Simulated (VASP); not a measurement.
## K6SiSe: single point with PBE

Crystal: K6SiSe.

```
K Si Se
1.0
     0.00000    6.53276    6.53276
     6.53276    0.00000    6.53276
     6.53276    6.53276    0.00000
K Si Se
6 1 1
Direct
  0.25227 0.25227 0.74773
  0.74773 0.25227 0.25227
  0.25227 0.74773 0.25227
  0.74773 0.25227 0.74773
  0.25227 0.74773 0.74773
  0.74773 0.74773 0.25227
  0.00000 0.00000 0.00000
  0.50000 0.50000 0.50000
```

The cell was built by a generator and needn't be a form met in nature.

The cell isn't the ideal one: species swapped into the AgAsF6 type (Fm-3m, No. 225).

```
Program             : VASP 6.6.1
Task                : single point
Functional          : PBE
Potentials or basis : VASP PAW PBE potentials, release 64 (K_sv, Si, Se)
Cutoff              : 520 eV
k mesh              : 6 × 6 × 6
Occupations         : gaussian, width 0.1 eV
Spin                : no spin polarisation
```

| Item | Value |
| --- | --- |
| Pressure | 0.0 GPa |
| Largest force | 0.004 eV/Å |
| Band gap on the k mesh | none (metal or under the smearing width) |

Forces on the atoms (eV/Å):
```
K    0.000  0.000 -0.004
K   -0.004  0.000  0.000
K    0.000 -0.004  0.000
K    0.000  0.004  0.000
K    0.004  0.000  0.000
K    0.000  0.000  0.004
Si   0.000  0.000  0.000
Se   0.000  0.000  0.000
```

Levels at points of the mesh, in eV from the Fermi level:
| k point | band 30 | band 31 | band 32 | band 33 | band 34 | band 35 |
| --- | --- | --- | --- | --- | --- | --- |
| (0.00, 0.00, 0.00) | -0.53 | -0.07 | -0.07 | -0.07 | 1.51 | 1.59 |
| (0.50, 0.00, 0.00) | -0.61 | -0.21 | -0.21 | 0.36 | 0.92 | 1.76 |
| (0.50, 0.50, 0.00) | -0.37 | -0.16 | -0.16 | 0.55 | 0.84 | 1.03 |

Wall time 12 min on 1 thread of Intel(R) Xeon(R) Platinum 8488C (Sapphire Rapids), on a shared host, peak memory 0.87 GiB.
